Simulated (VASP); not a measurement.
# Ta3Ag (Pm-3m) in VASP: single point with PBE

Aim: the single point of Ta3Ag with PBE.

Program: VASP 6.6.1. These are calculated values, not measurements. Logs are shortened: lines on timing, memory, paths and dates and some standing lists are left out, and cuts for length are marked.

## Step 1: The cell of the first run

The structure is cubic, space group Pm-3m (No. 221). Conventional cell: a = 4.157 Å, b = 4.157 Å, c = 4.157 Å, α = 90.00°, β = 90.00°, γ = 90.00°. Within 3.9 Å of Ta (site symmetry 4/mmm) lie 8 Ta at 2.94 Å and 4 Ag at 2.94 Å. Within 3.9 Å of Ag (site symmetry m-3m) lie 12 Ta at 2.94 Å.

## Step 2: Single point, PBE

INCAR

```
PREC     = Accurate       # precision mode
ENCUT    = 500            # plane-wave cutoff, eV
EDIFF    = 1E-6           # SCF threshold, eV
ISMEAR   = 1              # smearing method
SIGMA    = 0.05           # smearing width, eV
LREAL    = F              # projectors in reciprocal space
LASPH    = T              # aspherical terms in the spheres
NELM     = 120            # most SCF steps
ALGO     = Normal         # electronic algorithm
ISIF     = 2              # what is computed and relaxed
LWAVE    = F              # write WAVECAR
LCHARG   = F              # write CHGCAR
GGA      = PE             # functional
NBANDS   = 30             # bands
GGA_COMPAT= F
```

KPOINTS

```
Automatic mesh
0
Gamma
  5 5 5
```

POSCAR

```
Ta3Ag
1.0
    4.1567496737      0.0000000000      0.0000000000
    0.0000000000      4.1567496737      0.0000000000
    0.0000000000      0.0000000000      4.1567496737
Ta Ag
3 1
Direct
    0.0000000000      0.0000000000      0.0000000000
    0.0000000000      0.5000000000      0.5000000000
    0.5000000000      0.0000000000      0.5000000000
    0.5000000000      0.5000000000      0.0000000000
```

Potentials or basis: VASP PAW PBE potentials, release 64 (Ta_pv, Ag).

On the command line:

```
$ cat potpaw_PBE.64/Ta_pv/POTCAR potpaw_PBE.64/Ag/POTCAR > POTCAR
$ mpirun -np 1 vasp_std > vasp.out
```

OUTCAR:

```text
PREC = Accurate
   ENCUT = 500
   EDIFF = 1E-6
   ISMEAR = 1
   LREAL = F
   LASPH = T
   NELM = 120
   ISIF = 2
   GGA = PE

 ion  position               nearest neighbor table
   1  0.000  0.000  0.000-   2 2.94   3 2.94   4 2.94   2 2.94   3 2.94   2 2.94   4 2.94   2 2.94
                             3 2.94   4 2.94   3 2.94   4 2.94
   2  0.000  0.500  0.500-   1 2.94   3 2.94   4 2.94   1 2.94   4 2.94   1 2.94   3 2.94   1 2.94
                             3 2.94   4 2.94   4 2.94   3 2.94
   3  0.500  0.000  0.500-   1 2.94   2 2.94   4 2.94   1 2.94   4 2.94   2 2.94   4 2.94   4 2.94
                             1 2.94   2 2.94   1 2.94   2 2.94
   4  0.500  0.500  0.000-   1 2.94   2 2.94   3 2.94   2 2.94   3 2.94   1 2.94   3 2.94   3 2.94
                             1 2.94   2 2.94   2 2.94   1 2.94

  LATTYP: Found a simple cubic cell.
 ALAT       =     4.1567496737

  Lattice vectors:

 A1 = (   4.1567496737,   0.0000000000,   0.0000000000)
 A2 = (   0.0000000000,   4.1567496737,   0.0000000000)
 A3 = (   0.0000000000,   0.0000000000,   4.1567496737)

Analysis of symmetry for initial positions (statically):
=====================================================================
 Subroutine PRICEL returns:
 Original cell was already a primitive cell.

 Routine SETGRP: Setting up the symmetry group for a
 simple cubic supercell.

 Subroutine GETGRP returns: Found 48 space group operations
 (whereof 16 operations were pure point group operations)
 out of a pool of 48 trial point group operations.

The static configuration has the point symmetry D_4h.
 The point group associated with its full space group is O_h .

Analysis of symmetry for dynamics (positions and initial velocities):
=====================================================================
 Subroutine PRICEL returns:
 Original cell was already a primitive cell.

 Routine SETGRP: Setting up the symmetry group for a
 simple cubic supercell.

 Subroutine GETGRP returns: Found 48 space group operations
 (whereof 16 operations were pure point group operations)
 out of a pool of 48 trial point group operations.

The dynamic configuration has the point symmetry D_4h.
 The point group associated with its full space group is O_h .

 Subroutine INISYM returns: Found 48 space group operations
 (whereof 16 operations are pure point group operations),
 and found     1 'primitive' translations

----------------------------------------------------------------------------------------

                                     Primitive cell

  volume of cell :      71.8227

  direct lattice vectors                    reciprocal lattice vectors
     4.156749674  0.000000000  0.000000000     0.240572582  0.000000000  0.000000000
     0.000000000  4.156749674  0.000000000     0.000000000  0.240572582  0.000000000
     0.000000000  0.000000000  4.156749674     0.000000000  0.000000000  0.240572582

  length of vectors
     4.156749674  4.156749674  4.156749674     0.240572582  0.240572582  0.240572582

  position of ions in fractional coordinates (direct lattice)
     0.000000000  0.000000000  0.000000000
     0.000000000  0.500000000  0.500000000
     0.500000000  0.000000000  0.500000000
     0.500000000  0.500000000  0.000000000

  ion indices of the primitive-cell ions
   primitive index   ion index
                 1           1
                 2           2
                 3           3
                 4           4

----------------------------------------------------------------------------------------

 KPOINTS: Automatic mesh

Automatic generation of k-mesh.
 Grid dimensions read from file:
 generate k-points for:    5    5    5

 Generating k-lattice:

  Cartesian coordinates                     Fractional coordinates (reciprocal lattice)
     0.048114516  0.000000000  0.000000000     0.200000000  0.000000000  0.000000000
     0.000000000  0.048114516  0.000000000     0.000000000  0.200000000  0.000000000
     0.000000000  0.000000000  0.048114516     0.000000000  0.000000000  0.200000000

  Length of vectors
     0.048114516  0.048114516  0.048114516

  Shift w.r.t. Gamma in fractional coordinates (k-lattice)
     0.000000000  0.000000000  0.000000000

 Subroutine IBZKPT returns following result:
 ===========================================

 Found     10 irreducible k-points:

 Following reciprocal coordinates:
            Coordinates               Weight
  0.000000  0.000000  0.000000      1.000000
  0.200000  0.000000  0.000000      6.000000
  0.400000  0.000000  0.000000      6.000000
  0.200000  0.200000  0.000000     12.000000
  0.400000  0.200000  0.000000     24.000000
  0.400000  0.400000  0.000000     12.000000
  0.200000  0.200000  0.200000      8.000000
  0.400000  0.200000  0.200000     24.000000
  0.400000  0.400000  0.200000     24.000000
  0.400000  0.400000  0.400000      8.000000
   k-points           NKPTS =     10   k-points in BZ     NKDIM =     10   number of bands    NBANDS=     30
   number of dos      NEDOS =    301   number of ions     NIONS =      4
   total plane-waves  NPLWV =  27000
   dimension x,y,z NGX =    30 NGY =   30 NGZ =   30
   dimension x,y,z NGXF=    60 NGYF=   60 NGZF=   60
   ions per type =               3   1
   NGX,Y,Z   is equivalent  to a cutoff of  12.00, 12.00, 12.00 a.u.
   NGXF,Y,Z  is equivalent  to a cutoff of  24.00, 24.00, 24.00 a.u.
 SYSTEM =  unknown system
   PREC   = accura    normal or accurate (medium, high low for compatibility)
   ISTART =      0    job   : 0-new  1-cont  2-samecut
   ICHARG =      2    charge: 1-file 2-atom 10-const
   ISPIN  =      1    spin polarized calculation?
   LNONCOLLINEAR =      F non collinear calculations
   LSORBIT =      F    spin-orbit coupling
   LASPH  =      T    aspherical Exc in radial PAW
   ENCUT  =  500.0 eV  36.75 Ry    6.06 a.u.   7.58  7.58  7.58*2*pi/ulx,y,z
   NELM   =    120;   NELMIN=  2; NELMDL= -5     # of ELM steps
   EDIFF  = 0.1E-05   stopping-criterion for ELM
   LREAL  =      F    real-space projection
   EDIFFG = 0.1E-04   stopping-criterion for IOM
   NSW    =      0    number of steps for IOM
   IBRION =     -1    ionic relax: 0-MD 1-quasi-New 2-CG
   NFREE  =      0    steps in history (QN), initial steepest desc. (CG)
   ISIF   =      2    stress and relaxation
   ISYM   =      2    0-nonsym 1-usesym 2-fastsym
   POTIM  = 0.5000    time-step for ionic-motion
   TEBEG  =    0.0;   TEEND  =   0.0 temperature during run
   PSTRESS=    0.0 pullay stress
   NELECT =      44.0000    total number of electrons
   NUPDOWN=      -1.0000    fix difference up-down
   EMIN   =  10.00;   EMAX   =-10.00  energy-range for DOS
   EFERMI =   0.00;   METHOD = LEGACY
   ISMEAR =     1;   SIGMA  =   0.05  broadening in eV -4-tet -1-fermi 0-gaus
   EFERMI_NEDOS =   21; number of points for ismear=-14 and -15
   IALGO  =     38    algorithm
   IMIX   =      4    mixing-type and parameters
     AMIX     =   0.40;   BMIX     =  1.00
     AMIX_MAG =   1.60;   BMIX_MAG =  1.00
  volume/ion in A,a.u.               =      17.96       121.17
  Fermi-wavevector in a.u.,A,eV,Ry     =   1.390396  2.627468 26.302798  1.933201
  Thomas-Fermi vector in A             =   2.514335
   LORBIT       =      0    0 simple, 1 ext, 2 COOP (PROOUT), +10 PAW based schemes
   GGA     = PE    functional components
   LHFCALC =     F    Hartree Fock is set to
   AEXX    =    0.0000 exact exchange contribution
   IVDW    =     0    specifies the selected vdW correction
   LEPSILON=     F    determine dielectric tensor
   LRPA    =     F    only Hartree local field effects (RPA)
 non-spin polarized calculation
 Methfessel and Paxton  Order N= 1 SIGMA  =   0.05
  energy-cutoff  :      500.00
  volume of cell :       71.82
 maximum number of plane-waves:      1839
 NGX is ok and might be reduce to    30
   NGX = 15   NGY = 15   NGZ = 15

 number of electron      44.0000009 magnetization

 Free energy of the ion-electron system (eV)
  ---------------------------------------------------
  ext. energy  EPLUGINS =         0.00000000
  ---------------------------------------------------
  free energy    TOTEN  =       -36.98737483 eV

  energy without entropy =      -36.98385968  energy(sigma->0) =      -36.98620311

 E-fermi :   6.5850     XC(G=0): -12.5033

 val. band max:        6.4688600605   @ k =   0.4000   0.2000   0.2000
 cond. band min:       6.5935050929   @ k =   0.4000   0.4000   0.2000
 fundamental gap:      0.1246450324
 Fermi energy:         6.5849550275

 k-point     1 :       0.0000    0.0000    0.0000
  band No.  band energies     occupation
      1     -28.0616      2.00000
      2     -28.0616      2.00000
      3     -28.0616      2.00000
      4     -27.6169      2.00000
      5     -27.6169      2.00000
      6     -27.6169      2.00000
[... 22 lines left out ...]
     29      11.1028      0.00000
     30      12.4233      0.00000

 k-point     2 :       0.2000    0.0000    0.0000
  band No.  band energies     occupation
      1     -28.0214      2.00000
      2     -28.0214      2.00000
      3     -27.9991      2.00000
      4     -27.6318      2.00000
      5     -27.6318      2.00000
      6     -27.6226      2.00000
[... 22 lines left out ...]
     29      10.9083      0.00000
     30      11.5549      0.00000

 k-point     3 :       0.4000    0.0000    0.0000
  band No.  band energies     occupation
      1     -27.9366      2.00000
      2     -27.9366      2.00000
      3     -27.8361      2.00000
      4     -27.6751      2.00000
      5     -27.6751      2.00000
      6     -27.6319      2.00000
[... 22 lines left out ...]
     29       9.2006      0.00000
     30      11.1927      0.00000

 k-point     4 :       0.2000    0.2000    0.0000
  band No.  band energies     occupation
      1     -28.0447      2.00000
      2     -27.9797      2.00000
      3     -27.8983      2.00000
      4     -27.7096      2.00000
      5     -27.6417      2.00000
      6     -27.5640      2.00000
[... 154 lines left out ...]
     29      10.0914      0.00000
     30      10.2670      0.00000

 k-point     9 :       0.4000    0.4000    0.2000
  band No.  band energies     occupation
      1     -28.1000      2.00000
      2     -27.9958      2.00000
      3     -27.8835      2.00000
      4     -27.8631      2.00000
      5     -27.5670      2.00000
      6     -27.5148      2.00000
[... 22 lines left out ...]
     29       9.9512      0.00000
     30      10.4703      0.00000

 k-point    10 :       0.4000    0.4000    0.4000
  band No.  band energies     occupation
      1     -28.2188      2.00000
      2     -27.9997      2.00000
      3     -27.9952      2.00000
      4     -27.9952      2.00000
      5     -27.4018      2.00000
      6     -27.4018      2.00000
[... 22 lines left out ...]
     29      10.2201      0.00000
     30      10.2201      0.00000

------------------------ aborting loop because EDIFF is reached ----------------------------------------

  FORCE on cell =-STRESS in cart. coord.  units (eV):
  Direction    XX          YY          ZZ          XY          YZ          ZX
  --------------------------------------------------------------------------------------
  -------------------------------------------------------------------------------------
  Total       -0.0025370     -0.0025370     -0.0025370      0.0000000     -0.0000000      0.0000000
  in kB       -0.0565940     -0.0565940     -0.0565940      0.0000000     -0.0000000      0.0000000
  external PRESSURE =      -0.0565940 kB  Pullay stress =       0.0000000 kB

 VOLUME and BASIS-vectors are now :
 -----------------------------------------------------------------------------
  energy-cutoff  :      500.00
  volume of cell :       71.82
      direct lattice vectors                 reciprocal lattice vectors
     4.156749674  0.000000000  0.000000000     0.240572582  0.000000000  0.000000000
     0.000000000  4.156749674  0.000000000     0.000000000  0.240572582  0.000000000
     0.000000000  0.000000000  4.156749674     0.000000000  0.000000000  0.240572582

 POSITION                                       TOTAL-FORCE (eV/Angst)
 -----------------------------------------------------------------------------------
      0.00000      0.00000      0.00000         0.000000      0.000000      0.000000
      0.00000      2.07837      2.07837         0.000000      0.000000      0.000000
      2.07837      0.00000      2.07837         0.000000      0.000000      0.000000
      2.07837      2.07837      0.00000         0.000000      0.000000      0.000000
 -----------------------------------------------------------------------------------
    total drift:                                0.000000      0.000000     -0.000000

  FREE ENERGIE OF THE ION-ELECTRON SYSTEM (eV)
  ---------------------------------------------------
  free  energy   TOTEN  =       -36.9873748315 eV

  energy  without entropy=      -36.9838596764  energy(sigma->0) =      -36.98620311
```

Run time: 20 s. Hardware: 1 thread of Intel Xeon 8481C, shared host; peak memory 0.17 GiB.

What came out:

```yaml
Free_energy: -36.9874 eV
Pressure: 0.0 GPa
Band_gap_on_the_k_mesh: zero (bands 22 and 23 overlap by 2.44 eV)
```

Caveat: spin-orbit coupling is left out, which moves the levels of the heavy elements.

The gap in the log of VASP goes by the Fermi energy; the results here count the filled bands.